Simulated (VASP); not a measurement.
VASP runs on LaPd5 (space group P6/mmm) share one base input (PBEsol GGA, plane waves, VASP's PBE PAW potentials (set 64)) and change the settings named in each case.

**POSCAR**
```
LaPd5
1
    5.3411600000     0.0000000000     0.0000000000
   -2.6705800000     4.6255800000     0.0000000000
    0.0000000000     0.0000000000     4.4877000000
La Pd
1 5
Direct
  0.0000000000   0.0000000000   0.0000000000
  0.0000000000   0.5000000000   0.5000000000
  0.5000000000   0.0000000000   0.5000000000
  0.5000000000   0.5000000000   0.5000000000
  0.3333330000   0.6666670000   0.0000000000
  0.6666670000   0.3333330000   0.0000000000
```

INCAR:
```
SYSTEM=LaPd5
PREC=Accurate; ENCUT=300; LREAL=.FALSE.
LASPH=.TRUE.
EDIFF=1E-6; NELM=100; ALGO=Normal
LMAXMIX=6
ISMEAR=0; SIGMA=0.136
GGA=PS
ISIF=2
LWAVE=.FALSE.; LCHARG=.FALSE.
```

File KPOINTS:
```
Automatic mesh
0
Gamma
  7 7 7
```

POTCAR, in this order: La Pd (PBE.64 set). Program: vasp_std.

```tsv
change	E(σ→0) (eV/atom)	pressure (GPa)	−TS (eV)
base run	-6.4106	-4.54	-0.0563
GGA removed, POTCAR La Pd (LDA.64 set)	-6.8769	-8.30	-0.0560
GGA_COMPAT = .FALSE., LNONCOLLINEAR = .TRUE., LSORBIT = .TRUE., MAGMOM = 0.0 0.0 0.0 0.0 0.0 0.0 0.0 0.0 0.0 0.0 0.0 0.0 0.0 0.0 0.0 0.0 0.0 0.0, program vasp_ncl	-6.4908	-4.54	-0.0555
KPOINTS 5×5×5 Γ-centred mesh	-6.4057	-4.48	-0.0524
```
 Energies of different potentials or functionals have different zeros.  At 300 eV the pressure can carry a Pulay error.

Left out are runs that ran out of time, are held back, or changed the cell or the kind of run, fixed moments of cells without a moment, rows past the twelfth, gaps on odd meshes, pressures of charged cells and columns that move by less than the noise.

The structure comes from a computed database's LaPd5 entry (P6/mmm); how it stands against other phases isn't given here. The cell was not relaxed at this level.
